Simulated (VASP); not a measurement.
# LaHg2 (P1) in VASP: a series of runs

The runs below take LaHg2 through single point, molecular dynamics, with PBE.

Everything below comes from runs of VASP 6.6.1. Logs are shortened: lines on timing, memory, paths and dates and some standing lists are left out, and cuts for length are marked.

## 1. The structure

The typed cell holds 6 atoms: a = 4.833 Å, b = 4.979 Å, c = 7.245 Å, α = 90.84°, β = 90.28°, γ = 119.06°.

The cell was built by a generator and needn't be a form met in nature.

## 2. Single point, PBE

Contents of INCAR:

```
SYSTEM = LaHg2
  ALGO = Normal
  EDIFF = 1E-6
  ENCUT = 520
  GGA = PE
  ISIF = 2
  ISMEAR = 1
  LASPH = .TRUE.
  LCHARG = .FALSE.
  LREAL = .FALSE.
  LWAVE = .FALSE.
  NBANDS = 44
  NELM = 60
  PREC = Accurate
  SIGMA = 0.15
```

Contents of KPOINTS:

```
k-points
0
G
  4 3 2
  0 0 0
```

Contents of POSCAR:

```
LaHg2
1.0
    4.8325290000     -0.0013680000     -0.0118700000
   -2.4174500000      4.3525170000     -0.0358940000
   -0.0174700000     -0.0710870000      7.2442810000
Hg La
4 2
Direct
    0.3462275017      0.6851065427      0.2284276293
    0.3343793076      0.6765815323      0.7269991735
    0.6564913489      0.3204198749      0.2635063029
    0.6705853003      0.3501509532      0.7801653699
    1.0007096337      0.0014349363      0.0007120001
    0.9791015731      0.9753198854      0.4889919466
```

Potentials or basis: VASP PAW PBE potentials, release 64 (Hg, La).

Command:

```console
$ cat potpaw_PBE.64/Hg/POTCAR potpaw_PBE.64/La/POTCAR > POTCAR
$ mpirun -np 1 vasp_std > vasp.out
```

OUTCAR:

```text
SYSTEM = LaHg2
   EDIFF = 1E-6
   ENCUT = 520
   GGA = PE
   ISIF = 2
   ISMEAR = 1
   LASPH = .TRUE.
   LREAL = .FALSE.
   NELM = 60
   PREC = Accurate

 ion  position               nearest neighbor table
   1  0.346  0.685  0.228-   3 2.77   3 2.87   3 2.93   5 3.24   6 3.25   5 3.25   6 3.35   5 3.37
                             2 3.61   2 3.63   6 3.65
   2  0.334  0.677  0.727-   4 2.83   4 2.84   4 2.95   6 3.24   6 3.27   5 3.41   5 3.42   6 3.48
                             5 3.58   1 3.61   1 3.63
   3  0.656  0.320  0.264-   1 2.77   1 2.87   1 2.93   6 3.26   6 3.27   6 3.32   5 3.34   5 3.38
                             4 3.51   5 3.55   4 3.74
   4  0.671  0.350  0.780-   2 2.83   2 2.84   2 2.95   5 3.23   5 3.27   5 3.30   6 3.47   3 3.51
                             6 3.57   6 3.59   3 3.74
   5  0.001  0.001  0.001-   4 3.23   1 3.24   1 3.25   4 3.27   4 3.30   3 3.34   1 3.37   3 3.38
                             2 3.41   2 3.42   6 3.54   3 3.55   2 3.58
   6  0.979  0.975  0.489-   2 3.24   1 3.25   3 3.26   2 3.27   3 3.27   3 3.32   1 3.35   4 3.47
                             2 3.48   5 3.54   4 3.57   4 3.59   1 3.65

  LATTYP: Found a triclinic cell.
 ALAT       =     4.9766841969
 B/A-ratio  =     0.9710368551
 C/A-ratio  =     1.4557184164
 COS(alpha) =     0.0048647872
 COS(beta)  =     0.0193462815
 COS(gamma) =     0.4850533240

  Lattice vectors:

 A1 = (   2.4150790000,   4.3511490000,  -0.0477640000)
 A2 = (   4.8325290000,  -0.0013680000,  -0.0118700000)
 A3 = (   0.0174700000,   0.0710870000,  -7.2442810000)

Analysis of symmetry for initial positions (statically):
=====================================================================
 Subroutine PRICEL returns:
 Original cell was already a primitive cell.

 Routine SETGRP: Setting up the symmetry group for a
 triclinic supercell.

 Subroutine GETGRP returns: Found  1 space group operations
 (whereof  1 operations were pure point group operations)
 out of a pool of  2 trial point group operations.

The static configuration has the point symmetry C_1 .

Analysis of symmetry for dynamics (positions and initial velocities):
=====================================================================
 Subroutine PRICEL returns:
 Original cell was already a primitive cell.

 Routine SETGRP: Setting up the symmetry group for a
 triclinic supercell.

 Subroutine GETGRP returns: Found  1 space group operations
[... 101 lines left out ...]
   LREAL  =      F    real-space projection
   EDIFFG = 0.1E-04   stopping-criterion for IOM
   NSW    =      0    number of steps for IOM
   IBRION =     -1    ionic relax: 0-MD 1-quasi-New 2-CG
   NFREE  =      0    steps in history (QN), initial steepest desc. (CG)
   ISIF   =      2    stress and relaxation
   ISYM   =      2    0-nonsym 1-usesym 2-fastsym
   POTIM  = 0.5000    time-step for ionic-motion
   TEBEG  =    0.0;   TEEND  =   0.0 temperature during run
   PSTRESS=    0.0 pullay stress
   NELECT =      70.0000    total number of electrons
   NUPDOWN=      -1.0000    fix difference up-down
   EMIN   =  10.00;   EMAX   =-10.00  energy-range for DOS
   EFERMI =   0.00;   METHOD = LEGACY
   ISMEAR =     1;   SIGMA  =   0.15  broadening in eV -4-tet -1-fermi 0-gaus
   EFERMI_NEDOS =   21; number of points for ismear=-14 and -15
   IALGO  =     38    algorithm
   IMIX   =      4    mixing-type and parameters
     AMIX     =   0.40;   BMIX     =  1.00
     AMIX_MAG =   1.60;   BMIX_MAG =  1.00
  volume/ion in A,a.u.               =      25.39       171.33
  Fermi-wavevector in a.u.,A,eV,Ry     =   1.263305  2.387299 21.714058  1.595938
  Thomas-Fermi vector in A             =   2.396668
   LORBIT       =      0    0 simple, 1 ext, 2 COOP (PROOUT), +10 PAW based schemes
   GGA     = PE    functional components
   LHFCALC =     F    Hartree Fock is set to
   AEXX    =    0.0000 exact exchange contribution
   IVDW    =     0    specifies the selected vdW correction
   LEPSILON=     F    determine dielectric tensor
   LRPA    =     F    only Hartree local field effects (RPA)
 non-spin polarized calculation
 Methfessel and Paxton  Order N= 1 SIGMA  =   0.15
  energy-cutoff  :      520.00
  volume of cell :      152.33
 maximum number of plane-waves:      4124
   NGX = 17   NGY = 19   NGZ = 27

 number of electron      69.9999996 magnetization

 Free energy of the ion-electron system (eV)
  ---------------------------------------------------
  ext. energy  EPLUGINS =         0.00000000
  ---------------------------------------------------
  free energy    TOTEN  =       -13.10177198 eV

  energy without entropy =      -13.10401812  energy(sigma->0) =      -13.10252069

 E-fermi :   6.1312     XC(G=0): -10.7673

 val. band max:        6.0897337047   @ k =   0.5000  -0.0000   0.0000
 cond. band min:       6.1487013010   @ k =  -0.2500   0.3333   0.0000
 fundamental gap:      0.0589675963
 Fermi energy:         6.1312180048

 k-point     1 :       0.0000    0.0000    0.0000
  band No.  band energies     occupation
      1     -26.8479      2.00000
      2     -26.7202      2.00000
      3     -11.1829      2.00000
      4     -10.6213      2.00000
      5     -10.6071      2.00000
      6     -10.4663      2.00000
[... 647 lines left out ...]
     43       7.9845     -0.00000
     44       8.0368     -0.00000

------------------------ aborting loop because EDIFF is reached ----------------------------------------

  FORCE on cell =-STRESS in cart. coord.  units (eV):
  Direction    XX          YY          ZZ          XY          YZ          ZX
  --------------------------------------------------------------------------------------
  -------------------------------------------------------------------------------------
  Total        8.4162030      6.3315294      0.8070470     -0.4087986      0.2301330      0.1931355
  in kB       88.5173453     66.5918079      8.4881105     -4.2995361      2.4204224      2.0313015
  external PRESSURE =      54.5324212 kB  Pullay stress =       0.0000000 kB

 VOLUME and BASIS-vectors are now :
 -----------------------------------------------------------------------------
  energy-cutoff  :      520.00
  volume of cell :      152.33
      direct lattice vectors                 reciprocal lattice vectors
     4.832529000 -0.001368000 -0.011870000     0.206967530  0.114966136  0.001627259
    -2.417450000  4.352517000 -0.035894000     0.000070594  0.229809926  0.002255259
    -0.017470000 -0.071087000  7.244281000     0.000339473  0.001327039  0.138053765

 POSITION                                       TOTAL-FORCE (eV/Angst)
 -----------------------------------------------------------------------------------
      0.01295      2.96523      1.62609        -0.225203     -0.990413      0.040250
     -0.03240      2.89270      5.23833        -0.008247     -0.026733      0.081514
      2.39331      1.37500      1.88962         0.087173      0.688720     -0.103035
      2.38052      1.46766      5.63121         0.006635     -0.422355     -0.231229
     -0.00005      0.00619      0.00510         0.004171      0.272893     -0.267027
      2.36521      4.20900      3.49577         0.135471      0.477888      0.479528
 -----------------------------------------------------------------------------------
    total drift:                                0.000073      0.001464      0.001012

  FREE ENERGIE OF THE ION-ELECTRON SYSTEM (eV)
  ---------------------------------------------------
  free  energy   TOTEN  =       -13.1017719774 eV

  energy  without entropy=      -13.1040181246  energy(sigma->0) =      -13.10252069
```

OSZICAR:

```text
N       E                     dE             d eps       ncg     rms          rms(c)
DAV:   1     0.789318108564E+03    0.78932E+03   -0.28486E+04  1232   0.233E+03
DAV:   2     0.169158741200E+03   -0.62016E+03   -0.56570E+03  1412   0.434E+02
DAV:   3     0.146929101434E+02   -0.15447E+03   -0.14794E+03  1488   0.211E+02
DAV:   4    -0.119618952200E+02   -0.26655E+02   -0.25370E+02  2224   0.799E+01
DAV:   5    -0.150249910924E+02   -0.30631E+01   -0.29839E+01  2068   0.269E+01    0.948E+00
DAV:   6    -0.131084755291E+02    0.19165E+01   -0.20150E+01  2136   0.273E+01    0.779E+00
DAV:   7    -0.131321096883E+02   -0.23634E-01   -0.13273E+00  2168   0.917E+00    0.465E+00
DAV:   8    -0.131056524080E+02    0.26457E-01   -0.39726E-01  2184   0.374E+00    0.548E-01
DAV:   9    -0.131029157496E+02    0.27367E-02   -0.36334E-02  2240   0.131E+00    0.291E-01
DAV:  10    -0.131018882455E+02    0.10275E-02   -0.17317E-02  2184   0.734E-01    0.736E-02
DAV:  11    -0.131017841525E+02    0.10409E-03   -0.15834E-03  2128   0.246E-01    0.476E-02
DAV:  12    -0.131017700484E+02    0.14104E-04   -0.31749E-04  2096   0.107E-01    0.164E-02
DAV:  13    -0.131017723387E+02   -0.22904E-05   -0.32491E-05  1952   0.384E-02    0.309E-03
DAV:  14    -0.131017719774E+02    0.36136E-06   -0.18882E-06  1272   0.113E-02
   1 F= -.13101772E+02 E0= -.13102521E+02  d E =0.224615E-02
```

stdout:

```text
POSCAR found type information on POSCAR HgLa
 POSCAR found :  2 types and       6 ions
 scaLAPACK will be used
 LDA part: xc-table for (Slater+PW92), standard interpolation
 POSCAR, INCAR and KPOINTS ok, starting setup
 FFT: planning ... GRIDC
 FFT: planning ... GRID_SOFT
 FFT: planning ... GRID
 WAVECAR not read
 entering main loop
```

It took 74 s on 1 thread of AMD EPYC 9R45 (Zen 5), shared host; peak memory 0.27 GiB.

Results:

```yaml
Free_energy: -13.1018 eV
Pressure: 5.5 GPa
Largest_force: 1.016 eV/Å
Band_gap_on_the_k_mesh: none (metal or under the smearing width)
```

Forces in eV/Å, atoms in the order of the input:
```
Hg  -0.225 -0.990  0.040
Hg  -0.008 -0.027  0.082
Hg   0.087  0.689 -0.103
Hg   0.007 -0.422 -0.231
La   0.004  0.273 -0.267
La   0.135  0.478  0.480
```

Stress tensor (GPa, compression positive):
```
 8.85 -0.43  0.20
-0.43  6.66  0.24
 0.20  0.24  0.85
```

Caveat: the k mesh is coarse (spacing up to 0.48 Å⁻¹), so the values aren't converged; forces of over 1 eV/Å show positions far from the minimum, so gaps and moduli don't describe the material at rest.

## 3. Single point, PBE

Contents of INCAR:

```
  PREC = Accurate
  ENCUT = 520
  EDIFF = 1E-7
  ISMEAR = 1
  SIGMA = 0.15
  LREAL = False
  LASPH = True
  NELM = 80
  ALGO = Normal
  ISIF = 2
  LWAVE = False
  LCHARG = False
  GGA = PE
  NBANDS = 44
```

Contents of KPOINTS:

```
Automatic mesh
0
Gamma
  4 3 2
```

Contents of POSCAR:

```
LaHg2
1.0
    4.8325290000     -0.0013680000     -0.0118700000
   -2.4174500000      4.3525170000     -0.0358940000
   -0.0174700000     -0.0710870000      7.2442810000
Hg La
4 2
Direct
    0.3447653681      0.6860637225      0.2301598925
    0.3358255459      0.6764922552      0.7271601229
    0.6539461053      0.3200204658      0.2632537521
    0.6688552642      0.3473975049      0.7813601927
    1.0044303671      0.0020758577     -0.0001948987
    0.9815781190      0.9779787512      0.4858038916
```

Potentials or basis: VASP PAW PBE potentials, release 64 (Hg, La).

Command:

```console
$ cat potpaw_PBE.64/Hg/POTCAR potpaw_PBE.64/La/POTCAR > POTCAR
$ mpirun -np 1 vasp_std > vasp.out
```

Wall time 85 s (1 thread of AMD EPYC 9R45 (Zen 5), shared host); peak memory 0.27 GiB.

It converged, with:

```yaml
Free_energy: -13.0945 eV
Pressure: 5.5 GPa
Largest_force: 1.061 eV/Å
Band_gap_on_the_k_mesh: none (metal or under the smearing width)
```

Forces in eV/Å, atoms in the order of the input:
```
Hg  -0.169 -1.047  0.001
Hg  -0.050 -0.046  0.051
Hg   0.154  0.765 -0.118
Hg   0.089 -0.330 -0.265
La  -0.109  0.235 -0.274
La   0.086  0.424  0.605
```

Stress tensor (GPa, compression positive):
```
 8.80 -0.47  0.22
-0.47  6.73  0.25
 0.22  0.25  0.86
```

Levels at points of the mesh, in eV from the Fermi level:
| k point | band 32 | band 33 | band 34 | band 35 | band 36 | band 37 | band 38 | band 39 |
| --- | --- | --- | --- | --- | --- | --- | --- | --- |
| (0.00, 0.00, 0.00) | -1.20 | -0.89 | -0.43 | -0.12 | 0.81 | 0.86 | 1.01 | 1.13 |
| (0.50, 0.00, 0.00) | -2.79 | -1.57 | -0.92 | -0.49 | -0.28 | -0.05 | 1.63 | 1.65 |
| (0.00, 0.00, 0.50) | -0.51 | -0.35 | -0.12 | -0.10 | 0.05 | 0.29 | 0.59 | 1.29 |
| (0.50, 0.00, 0.50) | -4.27 | -1.02 | -0.80 | 0.50 | 0.56 | 0.86 | 0.99 | 1.50 |

Caveat: the k mesh is coarse (spacing up to 0.48 Å⁻¹), so the values aren't converged; forces of over 1 eV/Å show positions far from the minimum, so gaps and moduli don't describe the material at rest.

## 4. Single point, PBE

Contents of INCAR:

```
  PREC = Accurate
  ENCUT = 520
  EDIFF = 1E-6
  ISMEAR = 1
  SIGMA = 0.15
  LREAL = False
  LASPH = True
  NELM = 100
  ALGO = Normal
  ISIF = 2
  LWAVE = False
  LCHARG = True
  GGA = PE
  LELF = True
  LVHAR = True
  NBANDS = 44
```

KPOINTS is that of step 3.

Contents of POSCAR:

```
LaHg2
1.0
    4.8325290000     -0.0013680000     -0.0118700000
   -2.4174500000      4.3525170000     -0.0358940000
   -0.0174700000     -0.0710870000      7.2442810000
Hg La
4 2
Direct
    0.3431214868      0.6867403173      0.2318921241
    0.3372513208      0.6763868197      0.7273308975
    0.6515400488      0.3198245658      0.2629813177
    0.6671028060      0.3445573730      0.7825091341
    1.0081573592      0.0028079137     -0.0011629015
    0.9841713215      0.9808060853      0.4827579393
```

Command:

```console
$ cat potpaw_PBE.64/Hg/POTCAR potpaw_PBE.64/La/POTCAR > POTCAR
$ mpirun -np 1 vasp_std > vasp.out
```

It took 81 s on 1 thread of AMD EPYC 9R45 (Zen 5), shared host; peak memory 0.27 GiB.

The run converged. Its results:

| Item | Value |
| --- | --- |
| Free energy | -13.0811 eV |
| Pressure | 5.5 GPa |
| Largest force | 1.091 eV/Å |
| Band gap on the k mesh | none (metal or under the smearing width) |

Forces on the atoms (eV/Å):
```
Hg  -0.111 -1.085 -0.035
Hg  -0.087 -0.068  0.020
Hg   0.223  0.827 -0.131
Hg   0.168 -0.235 -0.299
La  -0.224  0.191 -0.282
La   0.031  0.369  0.727
```

Stress tensor (GPa, compression positive):
```
 8.78 -0.50  0.22
-0.50  6.80  0.25
 0.22  0.25  0.90
```

Levels at points of the mesh, in eV from the Fermi level:
| k point | band 33 | band 34 | band 35 | band 36 | band 37 | band 38 |
| --- | --- | --- | --- | --- | --- | --- |
| (0.00, 0.00, 0.00) | -0.90 | -0.44 | -0.12 | 0.80 | 0.86 | 1.00 |
| (0.50, 0.00, 0.00) | -1.58 | -0.91 | -0.49 | -0.29 | -0.06 | 1.62 |
| (0.00, 0.00, 0.50) | -0.35 | -0.14 | -0.10 | 0.07 | 0.26 | 0.60 |
| (0.50, 0.00, 0.50) | -1.04 | -0.78 | 0.49 | 0.56 | 0.84 | 0.99 |

Caveat: the k mesh is coarse (spacing up to 0.48 Å⁻¹), so the values aren't converged; forces of over 1 eV/Å show positions far from the minimum, so gaps and moduli don't describe the material at rest. Spin-orbit coupling is left out, which matters for the levels of Hg, La.

## 5. Molecular dynamics, PBE

Contents of INCAR:

```
SYSTEM = LaHg2
PREC = Accurate
ENCUT = 520
EDIFF = 1E-5
ISMEAR = 1
SIGMA = 0.15
LREAL = .FALSE.
LASPH = .TRUE.
NELM = 100
ALGO = Fast
ISIF = 2
LWAVE = .FALSE.
LCHARG = .FALSE.
GGA = PE
IBRION = 0
NSW = 30
POTIM = 0.5
TEBEG = 900.0
TEEND = 900.0
ISYM = 0
NELMIN = 4
RANDOM_SEED = 486061 0 0
MDALGO = 2
SMASS = 0
```

Contents of KPOINTS:

```
Automatic mesh
0
G
  4 3 2
  0 0 0
```

Contents of POSCAR:

```
LaHg2
1.0
    4.8325290000     -0.0013680000     -0.0118700000
   -2.4174500000      4.3525170000     -0.0358940000
   -0.0174700000     -0.0710870000      7.2442810000
Hg La
4 2
Direct
    0.3475020000      0.6838840000      0.2267020000
    0.3329260000      0.6766600000      0.7268530000
    0.6591490000      0.3210020000      0.2637410000
    0.6722610000      0.3527930000      0.7789300000
    0.9970420000      0.0009000000      0.0015590000
    0.9767700000      0.9728510000      0.4922930000
```

Command:

```console
$ cat potpaw_PBE.64/Hg/POTCAR potpaw_PBE.64/La/POTCAR > POTCAR
$ mpirun -np 1 vasp_std > vasp.out
```

Run time: 17 min. Hardware: 1 thread of AMD EPYC 9R45 (Zen 5), shared host; peak memory 0.38 GiB.

The path:
| step | potential energy change (eV) | largest force (eV/Å) | pressure (GPa) | volume (Å³) | temperature (K) |
| --- | --- | --- | --- | --- | --- |
| 1 | 0.0000 | 0.9619 | 5.76 | 152.33 | 900 |
| 2 | -0.0012 | 0.9381 | 5.50 | 152.33 | 902 |
| 3 | -0.0022 | 0.9261 | 5.48 | 152.33 | 903 |
| 4 | -0.0033 | 0.9047 | 5.46 | 152.33 | 905 |
| 5 | -0.0042 | 0.8883 | 5.46 | 152.33 | 906 |
| 6 | -0.0051 | 0.8697 | 5.45 | 152.33 | 907 |
| 7 | -0.0060 | 0.8540 | 5.45 | 152.33 | 907 |
| 8 | -0.0067 | 0.8369 | 5.45 | 152.33 | 907 |
| 9 | -0.0074 | 0.8207 | 5.45 | 152.33 | 907 |
| 10 | -0.0080 | 0.8032 | 5.44 | 152.33 | 907 |
| 11 | -0.0086 | 0.7871 | 5.44 | 152.33 | 907 |
| 12 | -0.0091 | 0.7700 | 5.44 | 152.33 | 906 |
| 13 | -0.0095 | 0.7541 | 5.44 | 152.33 | 905 |
| 14 | -0.0098 | 0.7363 | 5.44 | 152.33 | 903 |
| 15 | -0.0101 | 0.7204 | 5.44 | 152.33 | 902 |
| 16 | -0.0103 | 0.7043 | 5.44 | 152.33 | 900 |
| 17 | -0.0104 | 0.6855 | 5.44 | 152.33 | 898 |
| 18 | -0.0105 | 0.6711 | 5.44 | 152.33 | 896 |
| 19 | -0.0104 | 0.6553 | 5.44 | 152.33 | 895 |
| 20 | -0.0104 | 0.6491 | 5.44 | 152.33 | 893 |
| 21 | -0.0102 | 0.6550 | 5.44 | 152.33 | 891 |
| 22 | -0.0099 | 0.6617 | 5.44 | 152.33 | 889 |
| 23 | -0.0096 | 0.6669 | 5.44 | 152.33 | 888 |
| 24 | -0.0092 | 0.6734 | 5.45 | 152.33 | 886 |
| 25 | -0.0088 | 0.6798 | 5.45 | 152.33 | 885 |
| 26 | -0.0082 | 0.6876 | 5.45 | 152.33 | 884 |
| 27 | -0.0076 | 0.6926 | 5.45 | 152.33 | 884 |
| 28 | -0.0069 | 0.6998 | 5.46 | 152.33 | 884 |
| 29 | -0.0062 | 0.7056 | 5.46 | 152.33 | 883 |
| 30 | -0.0053 | 0.7123 | 5.46 | 152.33 | 884 |

Caveat: the k mesh is coarse (spacing up to 0.48 Å⁻¹), so the values aren't converged.
